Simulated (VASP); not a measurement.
Output of a VASP run:

### OSZICAR
```
       N       E                     dE             d eps       ncg     rms          rms(c)
DAV:   1     0.322343626235E+03    0.32234E+03   -0.16279E+04  1656   0.194E+03
DAV:   2     0.126336336162E+02   -0.30971E+03   -0.29842E+03  1936   0.478E+02
DAV:   3    -0.153825569047E+02   -0.28016E+02   -0.27586E+02  1878   0.159E+02
DAV:   4    -0.163180468177E+02   -0.93549E+00   -0.93395E+00  1786   0.294E+01
DAV:   5    -0.163475100101E+02   -0.29463E-01   -0.29462E-01  1804   0.535E+00    0.806E+00
DAV:   6    -0.143592808310E+02    0.19882E+01   -0.10610E+01  2126   0.271E+01    0.278E+00
DAV:   7    -0.143495490803E+02    0.97318E-02   -0.47528E-01  1672   0.475E+00    0.158E+00
DAV:   8    -0.143436561774E+02    0.58929E-02   -0.10574E-01  1664   0.399E+00    0.485E-01
DAV:   9    -0.143414348014E+02    0.22214E-02   -0.20508E-02  1882   0.109E+00    0.105E-01
DAV:  10    -0.143426208492E+02   -0.11860E-02   -0.17711E-03  1662   0.484E-01    0.315E-02
DAV:  11    -0.143426000283E+02    0.20821E-04   -0.13122E-04  1778   0.126E-01    0.144E-02
DAV:  12    -0.143426103124E+02   -0.10284E-04   -0.66324E-05  1898   0.881E-02    0.115E-02
DAV:  13    -0.143426084919E+02    0.18205E-05   -0.20357E-05  1896   0.493E-02    0.226E-03
DAV:  14    -0.143426085241E+02   -0.32155E-07   -0.98507E-07  1706   0.778E-03
   1 F= -.14342609E+02 E0= -.14342609E+02  d E =-.156537E-12
```

### OUTCAR
```
------------------------ aborting loop because EDIFF is reached ----------------------------------------
  FORCE on cell =-STRESS in cart. coord.  units (eV):
  Direction    XX          YY          ZZ          XY          YZ          ZX
  --------------------------------------------------------------------------------------
  Total        0.0281774      0.0616881      0.0281774      0.0000000      0.0000000     -0.2239056
  in kB        0.8384819      1.8356695      0.8384819      0.0000000      0.0000000     -6.6628139
  external PRESSURE =       1.1708778 kB  Pullay stress =       0.0000000 kB
  volume of cell :       53.84
      direct lattice vectors                 reciprocal lattice vectors
     0.000000000  2.997063367  2.997063367    -0.166829973  0.166829973  0.166829973
     2.997063367  0.000000000  2.997063367     0.166829973 -0.166829973  0.166829973
     2.997063367  2.997063367  0.000000000     0.166829973  0.166829973 -0.166829973
 POSITION                                       TOTAL-FORCE (eV/Angst)
 -----------------------------------------------------------------------------------
      0.00000      0.00000      0.00000         0.000000     -0.057860      0.000000
      1.49853      1.49853      1.49853         0.000000     -0.171842      0.000000
      4.49560      4.39560      4.49560         0.000000      0.229703      0.000000
 -----------------------------------------------------------------------------------
    total drift:                                0.000001     -0.000176      0.000001
  FREE ENERGIE OF THE ION-ELECTRON SYSTEM (eV)
  ---------------------------------------------------
  free  energy   TOTEN  =       -14.3426085241 eV

  energy  without entropy=      -14.3426085241  energy(sigma->0) =      -14.34260852
```
(Selected blocks of OUTCAR.)

**POSCAR**
```
PbF2
1
    0.0000000000     2.9970633668     2.9970633668
    2.9970633668     0.0000000000     2.9970633668
    2.9970633668     2.9970633668     0.0000000000
Pb F
1 2
Direct
  0.0000000000   1.0000000000   0.0000000000
  0.2500000000   0.2500000000   0.2500000000
  0.7333170027   0.7666829973   0.7333170027
```

### Question
Write an INCAR and KPOINTS that could have produced this output.

### Answer
Several could match; the one computed here: the input of the run itself, PBE GGA, plane waves, VASP's PBE PAW potentials (set 64).

INCAR:
```
SYSTEM = PbF2
PREC = Accurate; ENCUT = 600; LREAL = .False.
LASPH = .True.
EDIFF = 1E-7; NELM = 100; ALGO = Normal
LMAXMIX = 4
ISMEAR = 0; SIGMA = 0.05
GGA = PE
ISIF = 2
LWAVE = .False.; LCHARG = .False.
```

KPOINTS:
```
Automatic mesh
0
G
 6 6 6
0 0 0
```

POTCAR, in this order: Pb_d F (PBE.64 set). Program: vasp_std.

The compound is PbF2 in the fluorite structure, the β form. This cell was strained or had an atom moved on purpose.
